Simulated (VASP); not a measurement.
All values below come from revPBE GGA, VASP's PBE PAW potentials (set 64) (plane waves; VASP).

A VASP calculation is set up with these files.

KPOINTS:
```
Automatic mesh
0
Gamma
4 4 1
0 0 0
```

### POSCAR
```
KNbO3
1
    3.9997670000     0.0000000000     0.0000000000
    0.0000000000     3.9997670000     0.0000000000
    0.0000000000     0.0000000000    18.0438000000
K Nb O
2 2 6
Direct
  0.0000000000   0.0000000000   0.4441750000
  0.0000000000   0.0000000000   0.6674760000
  0.5000000000   0.5000000000   0.3325240000
  0.5000000000   0.5000000000   0.5558250000
  0.0000000000   0.5000000000   0.3325240000
  0.5000000000   0.0000000000   0.3325240000
  0.5000000000   0.5000000000   0.4441750000
  0.0000000000   0.5000000000   0.5558250000
  0.5000000000   0.0000000000   0.5558250000
  0.5000000000   0.5000000000   0.6674760000
```

**INCAR**
```
# general
SYSTEM =KNbO3
PREC   =Accurate
ENCUT  =400
LREAL  =.FALSE.
LASPH  =.TRUE.

# electronic loop
EDIFF  =1E-05
NELM   =100   # most electronic steps
ALGO   =Normal
LMAXMIX=4   # l cut-off of mixed one-centre charges

# smearing
ISMEAR =0   # Gaussian
SIGMA  =0.1

# functional
GGA    =RE   # revPBE

# ions
ISIF   =2   # forces and stress, cell fixed

# output
LWAVE  =.FALSE.
LCHARG =.FALSE.
```

POTCAR, in this order: K_sv Nb_sv O (PBE.64 set). Program: vasp_std.

At this cut-off the stress carries a Pulay error, which pulls relaxed volumes low. The cell holds a wide vacuum, so values per volume refer to the whole cell.

**Question.** What does the run give for the energy per atom (σ→0), largest force, band gap (on the k-mesh)?

**Answer.** 
- energy per atom (σ→0) = -7209 meV/atom
- band gap (on the k-mesh) = none (metal, semimetal or under 0.01 eV)
- largest force = 5.660 eV/Å

**OSZICAR**
```
...
DAV:  21    -0.720986538610E+02   -0.36537E-03   -0.77673E-04   840   0.135E-01    0.553E-02
DAV:  22    -0.720995636999E+02   -0.90984E-03   -0.21287E-04   768   0.796E-02    0.118E-01
DAV:  23    -0.721000921209E+02   -0.52842E-03   -0.17746E-04   720   0.845E-02    0.339E-02
DAV:  24    -0.721003070302E+02   -0.21491E-03   -0.65303E-05   672   0.339E-02    0.291E-02
DAV:  25    -0.721005473671E+02   -0.24034E-03   -0.46777E-05   616   0.308E-02    0.212E-02
DAV:  26    -0.721005790754E+02   -0.31708E-04   -0.48274E-06   432   0.145E-02    0.120E-02
DAV:  27    -0.721005869972E+02   -0.79218E-05   -0.20833E-06   432   0.985E-03
   1 F= -.72100587E+02 E0= -.72094433E+02  d E =-.123080E-01
```

The cell is a thin sheet with vacuum, built from a database entry that may be metastable or hypothetical. Its flat NbO2 and KO layers weren't relaxed, and forces this large show that it is far from equilibrium. The sheet is polar and no dipole correction was set, so forces and levels also depend on the vacuum width. The missing gap says nothing about bulk KNbO3, which is an insulator.
